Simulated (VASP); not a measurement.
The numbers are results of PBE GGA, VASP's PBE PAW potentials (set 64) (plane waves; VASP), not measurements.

VASP ran on this input.

POSCAR:
```
Te
1
    1.9862534264    -3.4402906585    -0.0000000000
    1.9862534264     3.4402906585     0.0000000000
    0.0000000000     0.0000000000     6.0972984889
Te
3
Direct
  0.9999999999   0.3059441845   0.6666670000
  0.6940558156   0.6940558156   0.0000000000
  0.3059441845   0.9999999999   0.3333330000
```

**INCAR**
```
EDIFF=1E-7   # SCF stop (eV)
IBRION=2   # conjugate gradients
GGA=PE
LWAVE=.FALSE.
ISIF=3   # ions, shape and volume
ENCUT=480
PSTRESS=100
ISMEAR=0
SIGMA=0.05   # width (eV)
LREAL=.FALSE.
LCHARG=.FALSE.
EDIFFG=-0.01
NSW=40   # most ionic steps
PREC=Accurate
NELM=100   # most electronic steps
SYSTEM=Te
LASPH=.TRUE.
ALGO=Normal   # blocked Davidson
LMAXMIX=4   # l cut-off of mixed one-centre charges
```

**KPOINTS**
```
Regular mesh
0
gamma
6 6 4
```

POTCAR, in this order: Te (PBE.64 set). Program: vasp_std.

Output of the run:

**OSZICAR**
```
       N       E                     dE             d eps       ncg     rms          rms(c)
DAV:   1     0.773329022311E+02    0.77333E+02   -0.65149E+03   624   0.106E+03
DAV:   2    -0.391529281914E+01   -0.81248E+02   -0.78419E+02   824   0.161E+02
DAV:   3    -0.880517110265E+01   -0.48899E+01   -0.48285E+01   759   0.445E+01
DAV:   4    -0.888573193375E+01   -0.80561E-01   -0.80465E-01   734   0.688E+00
DAV:   5    -0.888731165796E+01   -0.15797E-02   -0.15797E-02   719   0.966E-01    0.161E+01
DAV:   6    -0.888882607050E+01   -0.15144E-02   -0.50878E-03   719   0.552E-01    0.984E+00
DAV:   7    -0.889169979299E+01   -0.28737E-02   -0.93873E-03   664   0.766E-01    0.136E-01
DAV:   8    -0.889170972963E+01   -0.99366E-05   -0.92634E-04   689   0.211E-01    0.687E-02
DAV:   9    -0.889172345241E+01   -0.13723E-04   -0.40024E-05   761   0.470E-02    0.497E-02
DAV:  10    -0.889174011187E+01   -0.16659E-04   -0.20565E-05   659   0.341E-02    0.631E-03
DAV:  11    -0.889173997617E+01    0.13571E-06   -0.14509E-06   749   0.795E-03    0.461E-03
DAV:  12    -0.889173986077E+01    0.11540E-06   -0.24096E-07   602   0.337E-03    0.328E-03
DAV:  13    -0.889173985366E+01    0.71066E-08   -0.22682E-08   372   0.109E-03
   1 F= -.36907421E+01 E0= -.36903723E+01  d E =-.369074E+01
```

### OUTCAR
```
------------------------ aborting loop because EDIFF is reached ----------------------------------------
  FORCE on cell =-STRESS in cart. coord.  units (eV):
  Direction    XX          YY          ZZ          XY          YZ          ZX
  --------------------------------------------------------------------------------------
  Total        5.1927508      5.1927472      5.1847169      0.0000000      0.0000000      0.0000000
  in kB       99.8414361     99.8413669     99.6869669      0.0000000      0.0000000      0.0000000
  external PRESSURE =      -0.2100767 kB  Pullay stress =     100.0000000 kB
  volume of cell :       83.33
      direct lattice vectors                 reciprocal lattice vectors
     1.986253426 -3.440290658  0.000000000     0.251730214 -0.145336557  0.000000000
     1.986253426  3.440290658  0.000000000     0.251730214  0.145336557  0.000000000
     0.000000000  0.000000000  6.097298489     0.000000000  0.000000000  0.164007060
 POSITION                                       TOTAL-FORCE (eV/Angst)
 -----------------------------------------------------------------------------------
      2.59394     -2.38775      4.06487         0.004773      0.008268      0.000000
      2.75714      0.00000      0.00000        -0.009547     -0.000000      0.000000
      2.59394      2.38775      2.03243         0.004773     -0.008268     -0.000000
 -----------------------------------------------------------------------------------
    total drift:                               -0.000193     -0.000374      0.000018
  FREE ENERGIE OF THE ION-ELECTRON SYSTEM (eV)
  ---------------------------------------------------
  free  energy   TOTEN  =        -8.8917398537 eV

  energy  without entropy=       -8.8910003012  energy(sigma->0) =       -8.89137008
  enthalpy is  TOTEN    =        -3.6907421147 eV   P V=        5.2009977390

 reached required accuracy - stopping structural energy minimisation
```
(Selected blocks of OUTCAR.)

This is Te kept in its ambient-pressure trigonal structure, which real tellurium leaves for other phases well below 10 GPa. It was relaxed first under an external pressure of 10 GPa. The k-mesh is coarse (spacing up to 0.30 per Å, 2π included), so the numbers may not be converged in it.
